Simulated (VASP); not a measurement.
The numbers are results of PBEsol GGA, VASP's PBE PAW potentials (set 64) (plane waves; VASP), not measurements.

VASP ran on this input.

KPOINTS:
```
Automatic mesh
0
Gamma
10 10 10
0 0 0
```

INCAR:
```
! general
SYSTEM =KNbO3
PREC   =Accurate
ENCUT  =520   ! plane-wave cut-off (eV)
LREAL  =F
LASPH  =T   ! aspherical one-centre terms
NBANDS =72

! electronic loop
EDIFF  =1E-7   ! SCF stop (eV)
NELM   =100
ALGO   =Normal   ! blocked Davidson
LMAXMIX=4   ! l cut-off of mixed one-centre charges

! smearing
ISMEAR =0
SIGMA  =0.01

! functional
GGA    =PS   ! PBEsol

! output
LWAVE  =F
LCHARG =F
NEDOS  =1001   ! DOS grid

! other
LOPTICS=T
CSHIFT =0.1
```

**POSCAR**
```
KNbO3
1
    3.9597058970     0.0000000000     0.0000000000
    0.0000000000     2.8415195467     2.8512188301
    0.0000000000    -2.8415195467     2.8512188301
K Nb O
1 1 3
Direct
  0.5000000000   0.5123557071   0.5123557071
  0.0000000000   0.0004067890   0.0004067890
  0.0000000000   0.5327666430   0.0287288549
  0.0000000000   0.0287288549   0.5327666430
  0.5000000000   0.0337520060   0.0337520060
```

POTCAR, in this order: K_sv Nb_sv O (PBE.64 set). Program: vasp_std.

The resulting files:

OSZICAR:
```
       N       E                     dE             d eps       ncg     rms          rms(c)
DAV:   1     0.388573327232E+03    0.38857E+03   -0.17310E+04 26792   0.560E+02
DAV:   2    -0.284333803356E+02   -0.41701E+03   -0.37684E+03 28488   0.213E+02
DAV:   3    -0.480308110235E+02   -0.19597E+02   -0.19146E+02 37624   0.492E+01
DAV:   4    -0.491401475150E+02   -0.11093E+01   -0.11002E+01 39632   0.863E+00
DAV:   5    -0.491513992200E+02   -0.11252E-01   -0.11250E-01 33024   0.942E-01    0.193E+01
DAV:   6    -0.411641940546E+02    0.79872E+01   -0.95984E+00 42312   0.169E+01    0.901E+00
DAV:   7    -0.407906850823E+02    0.37351E+00   -0.13336E+00 35208   0.453E+00    0.463E+00
DAV:   8    -0.407810463327E+02    0.96387E-02   -0.35176E-01 40488   0.285E+00    0.182E+00
DAV:   9    -0.407322063648E+02    0.48840E-01   -0.66569E-02 36896   0.121E+00    0.560E-01
DAV:  10    -0.407288092043E+02    0.33972E-02   -0.60566E-03 40832   0.372E-01    0.167E-01
DAV:  11    -0.407287867632E+02    0.22441E-04   -0.10999E-03 35968   0.115E-01    0.807E-02
DAV:  12    -0.407287439190E+02    0.42844E-04   -0.12731E-04 40240   0.420E-02    0.285E-02
DAV:  13    -0.407287656719E+02   -0.21753E-04   -0.23922E-05 30616   0.222E-02    0.878E-03
DAV:  14    -0.407287664510E+02   -0.77911E-06   -0.32276E-06 36160   0.668E-03    0.428E-03
DAV:  15    -0.407287662722E+02    0.17877E-06   -0.50777E-07 35072   0.350E-03    0.146E-03
DAV:  16    -0.407287661709E+02    0.10126E-06   -0.64680E-08 28320   0.125E-03    0.495E-04
DAV:  17    -0.407287661792E+02   -0.82487E-08   -0.15140E-08 17744   0.574E-04
   1 F= -.40728766E+02 E0= -.40728766E+02  d E =-.358015E-32
 imaginary and real dielectric function
```

File OUTCAR:
```
------------------------ aborting loop because EDIFF is reached ----------------------------------------
  FORCE on cell =-STRESS in cart. coord.  units (eV):
  Direction    XX          YY          ZZ          XY          YZ          ZX
  --------------------------------------------------------------------------------------
  Total        0.0508231     -0.0104855     -0.0220309      0.0000000      0.0000000      0.0000000
  in kB        1.2691044     -0.2618347     -0.5501349      0.0000000      0.0000000      0.0000000
  external PRESSURE =       0.1523782 kB  Pullay stress =       0.0000000 kB
  volume of cell :       64.16
      direct lattice vectors                 reciprocal lattice vectors
     3.959705897  0.000000000  0.000000000     0.252544009  0.000000000  0.000000000
     0.000000000  2.841519547  2.851218830     0.000000000  0.175962189  0.175363601
     0.000000000 -2.841519547  2.851218830     0.000000000 -0.175962189  0.175363601
 POSITION                                       TOTAL-FORCE (eV/Angst)
 -----------------------------------------------------------------------------------
      1.97985      0.00000      2.92168         0.000000     -0.000000      0.017780
      0.00000      0.00000      0.00232         0.000000     -0.000000      0.003296
      0.00000      1.43223      1.60095         0.000000      0.014724      0.000658
      0.00000     -1.43223      1.60095         0.000000     -0.014724      0.000658
      1.97985      0.00000      0.19247         0.000000     -0.000000     -0.022391
 -----------------------------------------------------------------------------------
    total drift:                                0.000000     -0.000000     -0.000236
  FREE ENERGIE OF THE ION-ELECTRON SYSTEM (eV)
  ---------------------------------------------------
  free  energy   TOTEN  =       -40.7287661792 eV

  energy  without entropy=      -40.7287661792  energy(sigma->0) =      -40.72876618

 plasma frequency squared (from intraband transitions) (eV^2)
  --------------------------------------------------------------------------------------
       0.000       0.000       0.000
       0.000       0.000       0.000
       0.000       0.000       0.000

 plasma frequency squared (from interband transitions, int dw w eps(2)(w)) (eV^2)
  --------------------------------------------------------------------------------------
     636.552       0.000       0.000       0.000       0.000       0.000
       0.000       0.000     635.710       0.000       0.000       0.000
       0.000       0.000       0.000       0.000     635.786       0.000
```
(Selected blocks of OUTCAR.)

### OUTCAR
```
 val. band max:        3.1466165319   @ k =   0.5000   0.5000   0.5000

 cond. band min:       5.0762722752   @ k =   0.0000   0.0000   0.0000


 Fermi energy:         3.2257522470

 k-point     1 :       0.0000    0.0000    0.0000
  band No.  band energies     occupation
      1     -51.4546      2.00000
      2     -27.6472      2.00000
      3     -27.6140      2.00000
      4     -27.5725      2.00000
      5     -23.9815      2.00000
      6     -13.9258      2.00000
      7     -13.4608      2.00000
      8     -13.4250      2.00000
      9      -7.6051      2.00000
     10      -7.6048      2.00000
     11      -7.5919      2.00000
     12       0.9075      2.00000
     13       0.9223      2.00000
     14       0.9433      2.00000
     15       1.6503      2.00000
     16       1.8122      2.00000
     17       2.0087      2.00000
     18       2.0220      2.00000
     19       2.1733      2.00000
     20       2.3065      2.00000
     21       5.0763      0.00000
     22       5.4410      0.00000
     23       5.4866      0.00000
     24       8.9133      0.00000
     25       8.9629      0.00000
     26       9.6691      0.00000
     27      11.0160      0.00000
     28      11.1210      0.00000
     29      14.1656      0.00000
     30      14.2007      0.00000
     31      14.2094      0.00000
     32      18.4198      0.00000
     33      19.2417      0.00000
     34      19.4245      0.00000
     35      19.6445      0.00000
     36      23.3296      0.00000
     37      23.3578      0.00000
     38      23.5836      0.00000
     39      25.3349      0.00000
     40      25.4061      0.00000
     41      25.7307      0.00000
     42      27.1101      0.00000
     43      27.3334      0.00000
     44      27.6747      0.00000
     45      28.5048      0.00000
     46      28.5983      0.00000
     47      28.8852      0.00000
     48      31.6545      0.00000
     49      31.8956      0.00000
     50      31.9424      0.00000
     51      34.7410      0.00000
...
```

The dielectric response may not be converged in the k-mesh; for small gaps it tends to come out too large.

The structure comes from a computed database's KNbO3 entry (Amm2); how it stands against other phases isn't given here. It was relaxed first.
